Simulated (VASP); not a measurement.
OSZICAR of a VASP run on TbTe (space group Fm-3m):

File OSZICAR:
```
       N       E                     dE             d eps       ncg     rms          rms(c)
DAV:   1     0.342146438625E+02    0.34215E+02   -0.56057E+03   770   0.913E+02
DAV:   2    -0.911285727061E+01   -0.43328E+02   -0.41209E+02   940   0.187E+02
DAV:   3    -0.112175393017E+02   -0.21047E+01   -0.20619E+01  1017   0.323E+01
DAV:   4    -0.112635740434E+02   -0.46035E-01   -0.45409E-01   996   0.502E+00
DAV:   5    -0.112653625120E+02   -0.17885E-02   -0.17814E-02  1107   0.736E-01    0.204E+01
DAV:   6    -0.112483339787E+02    0.17029E-01   -0.56691E-02  1009   0.157E+00    0.125E+01
DAV:   7    -0.112542381087E+02   -0.59041E-02   -0.39006E-02  1162   0.155E+00    0.275E-01
DAV:   8    -0.112525253947E+02    0.17127E-02   -0.87743E-03   920   0.606E-01    0.793E-02
DAV:   9    -0.112525482417E+02   -0.22847E-04   -0.40985E-04   934   0.171E-01    0.662E-02
DAV:  10    -0.112525482574E+02   -0.15765E-07   -0.76621E-06   961   0.233E-02    0.182E-02
DAV:  11    -0.112525482313E+02    0.26160E-07   -0.82922E-07   939   0.872E-03    0.950E-03
DAV:  12    -0.112525479727E+02    0.25856E-06   -0.13978E-07   943   0.247E-03    0.330E-03
DAV:  13    -0.112525478546E+02    0.11810E-06   -0.92387E-08   990   0.231E-03    0.206E-03
DAV:  14    -0.112525479008E+02   -0.46159E-07   -0.18099E-08   845   0.102E-03    0.933E-05
DAV:  15    -0.112525478998E+02    0.99908E-09   -0.92427E-10   517   0.275E-04
   1 F= -.11252548E+02 E0= -.11252319E+02  d E =-.112525E+02
```

Task: Which electronic solver shows in the log?

Result: It is blocked Davidson (ALGO = Normal, or the opening steps of other solvers). The INCAR had ALGO = Normal.

Task: Can the final energy be trusted as converged?

Result: Self-consistency was reached. It stopped with EDIFF = 1E-8, NELM = 100, NSW = 30 and EDIFFG = -0.001 after 1 ionic step (PBEsol GGA, plane waves, VASP's PBE PAW potentials (set 64)). The 4f electrons are frozen in the core of the lanthanide potential, so 4f levels and their magnetism are missing.

The structure comes from a computed database's TbTe entry (Fm-3m); how it stands against other phases isn't given here. It was relaxed first. The start is the result of an earlier pass. The electron count is odd and the run is not spin-polarised, which forces a metal.
